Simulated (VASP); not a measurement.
```yaml
crystal:
  lattice:
    - [1.60959, -2.78789, 0.00000]
    - [1.60959, 2.78789, 0.00000]
    - [0.00000, 0.00000, 5.24150]
  atoms:
    - { symbol: Ga, position: [0.66667, 0.33333, 0.50005] }
    - { symbol: Ga, position: [0.33333, 0.66667, 0.00005] }
    - { symbol: N, position: [0.66667, 0.33333, 0.87695] }
    - { symbol: N, position: [0.34230, 0.65770, 0.37695] }
```

These are PBE GGA, VASP's PBE PAW potentials (set 64) (plane waves; VASP 6.6.1) values and carry that method's errors. Numerical set-up: 600 eV cut-off, 10×10×6 Γ-centred mesh, Gaussian smearing of 0.050 eV, potentials Ga_d N.

Problem. What does the run give for the energy per atom (σ→0), largest force?

Solution. 
```yaml
energy per atom (σ→0): -6.079 eV/atom
largest_force: 0.669 eV/Å
```

The compound is GaN in the wurtzite structure. This cell was strained or had an atom moved on purpose.
